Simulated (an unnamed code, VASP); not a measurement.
## AlAs (honeycomb AlAs, 3 layers, AA' stacking): VASP beside the unnamed code

Wanted: the spread between two codes on one cell, functional and k mesh. The structure shown is the end of the unnamed-code relaxation below.

Main program and level: unnamed code; plane waves, with VASP 6.6.1 beside it; PBE with D3(BJ).

**1. Set-up**

The cell holds 6 atoms: 3 As and 3 Al. Cell: a = 4.012 Å, b = 4.012 Å, c = 25.100 Å, α = 90.0°, β = 90.0°, γ = 120.0°. Vacuum lies along c.

**2. The unnamed code: relaxation, PBE with D3(BJ)**

The unnamed code runs on its default PAW (the set named soft_2) files.

This run makes the geometry at which the two programs are then compared.

input.yaml reads:

```yaml
crystal:
  lattice:
    - [4.07, 0.0, 0.0]
    - [-2.035, 3.5247233934, 0.0]
    - [0.0, 0.0, 25.1]
  atoms:
    - { symbol: As, position: [0.6666666667, 0.3333333333, 0.3386454183] }
    - { symbol: Al, position: [0.3333333333, 0.6666666667, 0.3585657371] }
    - { symbol: As, position: [0.3333333333, 0.6666666667, 0.4900398406] }
    - { symbol: Al, position: [0.6666666667, 0.3333333333, 0.5099601594] }
    - { symbol: As, position: [0.6666666667, 0.3333333333, 0.6414342629] }
    - { symbol: Al, position: [0.3333333333, 0.6666666667, 0.6613545817] }
kpoints:
  mp_grid: { grid: [6, 6, 1] }
hamiltonian:
  xc: pbe
  dispersion: d3bj
scf:
  occupations: { method: fermi_dirac, width: 0.05 }
  convergence: { dr2_threshold: 1.0e-08 }
efield:
  axis: 3
  dipole_correction: true
  ramp_position: 0.97
  ramp_width: 0.04
relax:
  f_tol: 0.01
  cell: { fix: [c, alpha, beta] }
output:
  write_potential: true
  write_density: true
  volumetric_format: npy
```

On the command line:

```sh
dft run input.yaml --threads 2 --pin off --max-ram 4096MiB --backend cpu --events-out ev --progress --plain --runs-dir out
```

Numbers of over 12 decimals in the logs are rounded to 6 here.

Log:

```text
Warning: relax.cell: scf.convergence.dr2_threshold = 1e-8 eV is looser than the 6e-10 eV advised for a relaxation that steers and ends on the stress (1e-10 eV for each atom of the cell: 6). What an SCF threshold leaves in a stress goes as its square root, and in the free energy as the threshold itself, and one threshold admits the most on a small cell: [figures from the program's tests cut] Set scf.convergence.dr2_threshold to 6e-10 eV or tighter. The threshold is an SCF's pass mark: one that does not reach it within its budget of iterations ends unconverged, or closes short of it on a stop that the run arms, and scf.convergence.dr2_threshold's page says what that costs each kind of run
Engine: dft, aarch64-unknown-linux-gnu
Pseudopotentials: kind: paw
Pseudopotential: As, paw, valence charge 15, recommended cutoff 420 eV (normal), As.paw
Pseudopotential: Al, paw, valence charge 3, recommended cutoff 420 eV (normal), Al.paw
Functional definition: PBE
  parameter kappa = 0.804
  parameter beta = 0.066725
  exchange = pbe_x(kappa = kappa, mu = beta*pi^2/3)
  correlation = pbe_c(beta = beta)
Crystal: 6 atoms, lattice volume = 360.075 Å³
Basis set: ecut = 420 eV, 7043 PW (Γ), exchange–correlation on 60×60×360 points (8 copies of the dense FFT grid, shifted against one another)
Bands: 33, of which v1, the nominal top of the filled ones, is band 27 counted from 1 (26 counted from 0)
Symmetry: 6 space group operations
Space group: P3m1 (ITA 156), of the structure as read, at distance tolerance 7.1e-5 Å
k-points: 7 of 36 (time reversal used)
Non-local potential: As, projectors of the file, l = 0: 2, l = 1: 2, l = 2: 3, l = 3: 1
Non-local potential: Al, projectors of the file, l = 0: 2, l = 1: 2, l = 2: 1
PAW form: soft (Blöchl's): semilocal exchange-correlation on the pseudo side does not see the compensation charge
PAW one-centre angular grid: As, 590 points (default); XC on 64 Gauss nodes
PAW one-centre angular grid: Al, 110 points (default); XC on 64 Gauss nodes
Initial density: superposition of atomic densities (neutral atoms: chi_scale 0, normalization atom), corrected by the library's trained network
Initial wavefunctions: pseudopotential atomic-orbital guess
Functional: x = pbe(κ = 0.804, μ = 0.219515), c = pbe(β = 0.066725)
SCF iter   1: F=—  HF=-16182.619952 eV  |F-HF|=—  |Δ(HF+E_count)|=         —  Δρ=3.01e-3  dr2=1.02e0  ethr=1.77e-3  p=0.110 e·Å  D=5.52e-2 V/Å  ΔV_dip=-1.39 eV  dr2_dipole=5.69e-1  V_vac-E_F(+/−)=3.59/4.98 eV  ⟨swp⟩=8.3  Hψ=1111  notcnv=0
efield: sawtooth ramp at fractional position 0.9700 (set: `efield.ramp_position`, or a place that a band, a saddle search or an elastic batch's reference lends), width 0.0400; the density the first Hamiltonian is built on has a dipole p = 0.110 e·Å; the dipole correction subtracts the counter field D = 5.52e-2 V/Å, which shifts the + side's vacuum level by -1.39 eV against the − side's; the planar-averaged density in the ramp window peaks in size at 8.1e-6 e/Å³
preconditioner: auto → Resta (q_TF=auto, 1.989 Å⁻¹)  ε∞=2.6  [insulator: Δε(μ)=1.260 eV  Ē_g=7.518 eV  σ=0.050 eV  W_gap=1.00  n_scr=56 (ndim 8)  ℏωp=9.6 eV  f_vac=0.526  D(μ)=0.00/eV (n_scr^D=0)  ε∞_Penn≈2.6  vacuum switching on, ρ_ref=4.1e-3 e/Å³]
SCF iter   2: F=—  HF=-16184.246728 eV  |F-HF|=—  |Δ(HF+E_count)|=    1.63e0  Δρ=2.56e-2  dr2=8.91e1  ethr=1.77e-3  p=0.402 e·Å  D=2.02e-1 V/Å  ΔV_dip=-5.08 eV  dr2_dipole=5.63e1  V_vac-E_F(+/−)=1.65/6.72 eV  ⟨swp⟩=4.0  Hψ=393  notcnv=0  defer=5  recentre
preconditioner: auto → LDOS  [insulator: Δε(μ)=0.197 eV  Ē_g=7.138 eV  σ=0.050 eV  W_gap=0.69  n_scr=56 (ndim 8)  ℏωp=9.6 eV  f_vac=0.525  D(μ)=4.14/eV (n_scr^D=10)  ε∞_Penn≈2.8  β→1.0]
SCF iter   3: F=—  HF=-16182.596634 eV  |F-HF|=—  |Δ(HF+E_count)|=    1.65e0  Δρ=2.61e-3  dr2=8.42e-1  ethr=1.77e-3  p=0.120 e·Å  D=6.02e-2 V/Å  ΔV_dip=-1.51 eV  dr2_dipole=4.80e-1  V_vac-E_F(+/−)=3.54/5.06 eV  ⟨swp⟩=3.1  Hψ=387  notcnv=0  defer=1
SCF iter   4: F=—  HF=-16182.550563 eV  |F-HF|=—  |Δ(HF+E_count)|=   4.61e-2  Δρ=2.15e-3  dr2=5.72e-1  ethr=1.56e-3  p=0.143 e·Å  D=7.20e-2 V/Å  ΔV_dip=-1.81 eV  dr2_dipole=3.25e-1  V_vac-E_F(+/−)=3.43/5.23 eV  ⟨swp⟩=1.0  Hψ=287  notcnv=0  defer=1
SCF iter   5: F=—  HF=-16182.508429 eV  |F-HF|=—  |Δ(HF+E_count)|=   4.21e-2  Δρ=1.49e-3  dr2=2.68e-1  ethr=1.06e-3  p=0.171 e·Å  D=8.62e-2 V/Å  ΔV_dip=-2.16 eV  dr2_dipole=1.52e-1  V_vac-E_F(+/−)=3.25/5.42 eV  ⟨swp⟩=1.6  Hψ=230  notcnv=0  defer=2
[...]
SCF iter   3: F=—  HF=-16183.852573 eV  |F-HF|=—  |Δ(HF+E_count)|=   7.43e-5  Δρ=3.19e-5  dr2=2.42e-5  ethr=4.82e-7  p=0.125 e·Å  D=6.46e-2 V/Å  ΔV_dip=-1.62 eV  dr2_dipole=6.97e-6  V_vac-E_F(+/−)=4.15/5.77 eV  ⟨swp⟩=2.0  Hψ=291  notcnv=0
SCF iter   4: F=—  HF=-16183.852655 eV  |F-HF|=—  |Δ(HF+E_count)|=   8.22e-5  Δρ=1.23e-5  dr2=9.09e-7  ethr=4.48e-8  p=0.124 e·Å  D=6.44e-2 V/Å  ΔV_dip=-1.62 eV  dr2_dipole=4.93e-9  V_vac-E_F(+/−)=4.15/5.77 eV  ⟨swp⟩=2.1  Hψ=302  notcnv=0
[...]
efield: sawtooth ramp at fractional position 0.9700 (set: `efield.ramp_position`, or a place that a band, a saddle search or an elastic batch's reference lends), width 0.0400; the density the first Hamiltonian is built on has a dipole p = 0.124 e·Å; the dipole correction subtracts the counter field D = 6.43e-2 V/Å, which shifts the + side's vacuum level by -1.62 eV against the − side's; the planar-averaged density in the ramp window peaks in size at 1.5e-7 e/Å³
eigensolver tolerance schedule: the retry pair's looser diagonalisation over-reported the residual by 20218.26 of it (diagonalisation noise at an unbounded share of the residual, at the tolerance the schedule requests for it); recorded, not acted on — ethr = c·dr2/N_el stays at c = 1.0e-1
preconditioner: auto → LDOS  [insulator: Δε(μ)=0.214 eV  Ē_g=7.929 eV  σ=0.050 eV  W_gap=0.79  n_scr=56 (ndim 8)  ℏωp=9.7 eV  f_vac=0.583  D(μ)=0.54/eV (n_scr^D=4)  ε∞_Penn≈2.5  β→1.0]
SCF iter   2: F=—  HF=-16183.852034 eV  |F-HF|=—  |Δ(HF+E_count)|=   2.44e-5  Δρ=3.25e-6  dr2=1.18e-7  ethr=1.57e-10  p=0.124 e·Å  D=6.43e-2 V/Å  ΔV_dip=-1.61 eV  dr2_dipole=1.12e-10  V_vac-E_F(+/−)=4.15/5.77 eV  ⟨swp⟩=4.7  Hψ=707  notcnv=0
SCF iter   3: F=—  HF=-16183.852034 eV  |F-HF|=—  |Δ(HF+E_count)|=   9.15e-8  Δρ=1.82e-6  dr2=5.15e-8  ethr=1.57e-10  p=0.124 e·Å  D=6.44e-2 V/Å  ΔV_dip=-1.62 eV  dr2_dipole=6.45e-9  V_vac-E_F(+/−)=4.15/5.77 eV  ⟨swp⟩=2.0  Hψ=423  notcnv=0
SCF iter   4: F=-16183.852034 eV  HF=-16183.852034 eV  |F-HF|=4.65e-9  |Δ(HF+E_count)|=   5.42e-9  Δρ=6.05e-7  dr2=4.25e-9  ethr=1.85e-11  p=0.124 e·Å  D=6.43e-2 V/Å  ΔV_dip=-1.62 eV  dr2_dipole=1.30e-9  V_vac-E_F(+/−)=4.15/5.77 eV  ⟨swp⟩=10.1  Hψ=1599  notcnv=0
SCF 16 converged in 4 iterations: F = -16183.852034 eV  dr2 = 4.25e-9
relax step  16: F+E_penalty+E_count = -16183.85203414 eV  Δ(F+E_penalty+E_count) = +6.285e-4 eV  max|allowed force component| = 6.142e-3 eV/Å  Δτ_max = 0.0000 Å  P = -0.002 GPa  Ω = 349.803 Å³  fix = [c, alpha, beta]  reactions: c +0.000 GPa  stress off target by 3.72e-3 GPa on what of the cell is left free  SCF on the basis re-selected at this cell (its energy is not comparable with the rows above)  (4 SCF iters)
basis re-selected at this cell: Δ(F+E_penalty+E_count) = +6.285e-4 eV, ΔP = -0.002 GPa vs the last step (what re-selecting the basis moved, of the pressure what is left beyond the Pulay correction that the steps carried, after the strain that the cell walked since its last selection, with what the two solves' SCF thresholds leave and, on support functions, any second-order correction that the steps lacked; it is no measure of the basis error at this ecutwfc). The dense FFT grid was sized anew with the basis: this SCF ran on 27×27×180 points, the steps before it on 30×30×180, so part of this shift can come from that change (see relax.cell in the input reference). [rest of the remark cut]
SCF converged after 4 iterations
Free energy (F): -16183.852034 eV
Harris-Foulkes:  -16183.852034 eV  (|F-HF|=4.65e-9)
Internal energy: -16183.846805 eV  (E = F + TS)
E sigma→0 (E₀):  -16183.849420 eV
Entropy (-TS):   -0.005229 eV (-0.872 meV/atom)
Fermi energy:    -0.316835 eV
Dipole field:    D = 0.064383 V/Å  (p = 0.124460 e·Å, saw-weighted, corrected)
Work function:   Φ+ = 4.1527 eV   Φ− = 5.7687 eV
Levels:          The Fermi level and band energies are counted from a zero that moves with the ramp; work functions are not
--- Per-component energies (eV) ---
  E_band       = -1195.794159
  E_kinetic    = 378.261256
  E_local      = -36882.544204  (includes V_loc(G=0)·N_el)
  E_nonlocal   = -1980.898738
  E_hartree    = 18464.385971
  E_xc         = -356.347329
  E_vxc        = -323.849203  (∫ρ·V_xc dr)
  E_paw        = -6907.669485  (= ΣΔE_a)
  E_vpaw       = 685.101736  (= ΣTr[D̂ρ^β])
  E_aug_tail   = 0.000018  (compensation charges beyond the density's cutoff)
  E_efield     = 0.004007  (sawtooth field / dipole correction)
  E_vefield    = -0.630824  (∫n·V_field dr)
  E_ewald      = 11102.471862
  E_disp       = -1.510161  (pairwise vdW)
  E_smearing   = -0.005229  (= −TS)
  E_closure    = 0.000000  (closes the sum)
  Σ components = -16183.852034   (vs F -16183.852034, Δ=0.00e0)
--- Forces (eV/Å), atoms counted from 1 ---
  atom   1  As    -0.00000000     0.00000000     0.00242102
  atom   2  Al     0.00000000    -0.00000000    -0.00614629
  atom   3  As     0.00000000    -0.00000000     0.00154271
  atom   4  Al    -0.00000000     0.00000000     0.00146049
  atom   5  As    -0.00000000     0.00000000    -0.00510280
  atom   6  Al     0.00000000    -0.00000000     0.00579934
  max |Σ_I F_I| component: 2.55e-5 eV/Å
--- Stress (GPa, compression-positive) ---
       -0.003717       0.000000      -0.000000
        0.000000      -0.003717      -0.000000
        0.000000      -0.000000       0.000266
  P = ⅓ Tr σ = -0.0024 GPa (-0.024 kbar)
--- Band table (eV; the first three rows and the last of 7) ---
  k-point 0: bands = [... 23 lower, -1.6049, -1.1983, -0.5469, -0.5469, -0.2016, 1.2867, 1.7446, 2.5153, ... 2 higher]
  k-point 1: bands = [... 23 lower, -1.9971, -1.8810, -1.0205, -0.8969, 0.8155, 2.0026, 2.2144, 2.6495, ... 2 higher]
  k-point 2: bands = [... 23 lower, -2.5623, -2.3680, -1.4353, -0.9563, 0.1398, 1.3705, 1.8333, 2.3875, ... 2 higher]
  k-point 6: bands = [... 23 lower, -3.2867, -3.2822, -3.0966, -0.4156, 1.1148, 1.3645, 2.4588, 4.2055, ... 2 higher]
--- Relaxed structure (15 steps of the walk, 15 accepted, 1 SCFs on fresh bases) ---
  F+E_penalty+E_count = -16183.85203414 eV   max|allowed force component| = 6.142e-3 eV/Å   (the final SCF, on the basis selected at the relaxed cell)
  cell:  # Å, volume = 349.8032 Å³
    - [4.011527, -4.327855787276867e-18, 0]
    - [-2.005764, 3.474084, 0]
    - [0, 0, 25.1]
  atoms:
    - { symbol: As, position: [0.666667, 0.333333, 0.360485] }
    - { symbol: Al, position: [0.333333, 0.666667, 0.384007] }
    - { symbol: As, position: [0.333333, 0.666667, 0.494149] }
    - { symbol: Al, position: [0.666667, 0.333333, 0.527577] }
    - { symbol: As, position: [0.666667, 0.333333, 0.633309] }
    - { symbol: Al, position: [0.333333, 0.666667, 0.600473] }
```

Elapsed: 66 s, on 2 threads of Arm Neoverse V1, shared host; peak memory 0.54 GiB.

**3. VASP: single point, PBE with D3(BJ)**

The same cell, functional, mesh and smearing now go to VASP, with its own data sets.

Lines of VASP's logs that name or quote its potential files are left out.

INCAR reads:

```
SYSTEM = AlAs
PREC = Accurate
ENCUT = 500
EDIFF = 1E-06
NELM = 120
ISMEAR = -1
SIGMA = 0.05
LREAL = .FALSE.
ALGO = Normal
GGA = PE
IVDW = 12
NBANDS = 18
LORBIT = 11
LWAVE = .FALSE.
LCHARG = .FALSE.
ISIF = 2
LDIPOL = .TRUE.
IDIPOL = 3
DIPOL = 0.5 0.5 0.501
LVHAR = .TRUE.
LASPH = .TRUE.
GGA_COMPAT = .FALSE.
EFERMI = MIDGAP
NELMDL = -8
KPAR = 2
```

POSCAR reads:

```
AlAs
1.0
    4.0115272109      0.0000000000      0.0000000000
   -2.0057636054      3.4740844726      0.0000000000
    0.0000000000      0.0000000000     25.1000000000
As Al
3 3
Direct
    0.6666666667      0.3333333333      0.3604849958
    0.3333333334      0.6666666666      0.4941494909
    0.6666666667      0.3333333333      0.6333087292
    0.3333333334      0.6666666666      0.3840072599
    0.6666666667      0.3333333333      0.5275767154
    0.3333333334      0.6666666666      0.6004728086
```

KPOINTS reads:

```
Automatic mesh
0
Gamma
6 6 1
0 0 0
```

PAW data sets: As and Al (PBE family, release 64).

On the command line:

```sh
mpirun -np 2 vasp_std
```

Log:

```text
[banner, memory and clock lines left out]
running    2 mpi-ranks, on    1 nodes
 distrk:  each k-point on    1 cores,    2 groups
 distr:  one band on    1 cores,    1 groups

 POSCAR found type information on POSCAR AsAl
 POSCAR found :  2 types and       6 ions
 LDA part: xc-table for (Slater+PW92), standard interpolation
 POSCAR, INCAR and KPOINTS ok, starting setup
 FFT: planning ... GRIDC
 FFT: planning ... GRID_SOFT
 FFT: planning ... GRID
 WAVECAR not read
 entering main loop
       N       E                     dE             d eps       ncg     rms          rms(c)
DAV:   1     0.125979260512E+03    0.12598E+03   -0.75763E+03   252   0.924E+02
DAV:   2    -0.140615314606E+02   -0.14004E+03   -0.13673E+03   386   0.159E+02
DAV:   3    -0.270407785354E+02   -0.12979E+02   -0.12916E+02   290   0.546E+01
DAV:   4    -0.275283761662E+02   -0.48760E+00   -0.48700E+00   392   0.124E+01
DAV:   5    -0.275444835993E+02   -0.16107E-01   -0.16106E-01   358   0.204E+00
DAV:   6    -0.275451722528E+02   -0.68865E-03   -0.68864E-03   432   0.393E-01
DAV:   7    -0.275451809382E+02   -0.86854E-05   -0.86854E-05   382   0.443E-02
DAV:   8    -0.275451811770E+02   -0.23886E-06   -0.23879E-06   352   0.640E-03    0.561E+00
DAV:   9    -0.267965500913E+02    0.74863E+00   -0.27083E+00   332   0.821E+00    0.340E+00
DAV:  10    -0.267683267364E+02    0.28223E-01   -0.26031E+00   344   0.738E+00    0.166E+00
DAV:  11    -0.266579324370E+02    0.11039E+00   -0.11122E+00   330   0.555E+00    0.599E-01
DAV:  13    -0.266565332785E+02    0.14667E-02   -0.10600E-02   320   0.485E-01    0.203E-01
DAV:  14    -0.266565925409E+02   -0.59262E-04   -0.53681E-03   348   0.313E-01    0.984E-02
DAV:  15    -0.266561659236E+02    0.42662E-03   -0.32114E-03   336   0.207E-01    0.402E-02
[...]
DAV:  22    -0.266568382955E+02   -0.23931E-04   -0.28218E-06   280   0.698E-03    0.185E-03
DAV:  23    -0.266568510444E+02   -0.12749E-04   -0.82666E-07   248   0.363E-03    0.922E-04
DAV:  24    -0.266568581845E+02   -0.71401E-05   -0.75566E-07   272   0.273E-03    0.711E-04
DAV:  25    -0.266568676487E+02   -0.94642E-05   -0.47309E-07   226   0.219E-03    0.349E-04
DAV:  26    -0.266568715845E+02   -0.39358E-05   -0.12518E-07   244   0.109E-03    0.363E-04
DAV:  27    -0.266568743542E+02   -0.27697E-05   -0.75322E-08   232   0.820E-04    0.142E-04
DAV:  28    -0.266568758238E+02   -0.14696E-05   -0.52536E-08   242   0.605E-04    0.139E-04
DAV:  29    -0.266568760785E+02   -0.25470E-06   -0.10212E-08   190   0.421E-04
   1 F= -.28166857E+02 E0= -.28164152E+02  d E =-.541007E-02
```

[end of part 1 of 2]

[Lines on the potential files, build, host, timing and source positions are cut from VASP's logs without a mark.]

[Logs are printed without paths, hosts, clocks, repeated set-up lines and the standing remarks that a program may print on its own settings, such as how far it seeks lower states.]

[Hosts, paths, dates, database ids (printed as entryN), source tags and the programs' standing remarks are cut or masked in the printed files.]

[VASP runs that did not converge can be left out without a line of their own.]
